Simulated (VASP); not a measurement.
Method: PBE GGA, VASP's PBE PAW potentials (set 64) (plane waves; VASP).

The input files of a VASP run:

File POSCAR:
```
AlSb
1
   -0.0000000000     3.1160006926     3.1160006926
    3.1160006926    -0.0000000000     3.1160006926
    3.1160006926     3.1160006926    -0.0000000000
Al Sb
1 1
Direct
  0.0000000000   0.0000000000   0.0000000000
  0.7500000000   0.7500000000   0.7500000000
```

**KPOINTS**
```
Automatic mesh
0
Gamma
8 8 8
0 0 0
```

INCAR:
```
SYSTEM = AlSb
PREC = Normal; ENCUT = 400; LREAL = .False.
LASPH = .True.
EDIFF = 1E-5; NELM = 100; NELMIN = 4
ALGO = Fast; LMAXMIX = 4
ISMEAR = 0; SIGMA = 0.05
GGA = PE
IBRION = 2; NSW = 20; ISIF = 2
EDIFFG = -0.03
LWAVE = .False.; LCHARG = .False.
```

POTCAR, in this order: Al Sb (PBE.64 set). Program: vasp_std.

What will the output report for the number of irreducible k-points (NKPTS), largest plane-wave count, number of space-group operations, FFT grid (NGX, NGY, NGZ)?

| Quantity | Result |
|---|---|
| number of irreducible k-points (NKPTS) | 29 |
| largest plane-wave count | 1124 |
| number of space-group operations | 24 |
| FFT grid (NGX, NGY, NGZ) | 24 × 24 × 24 |

The compound is AlSb in the zinc blende structure. It was relaxed first.
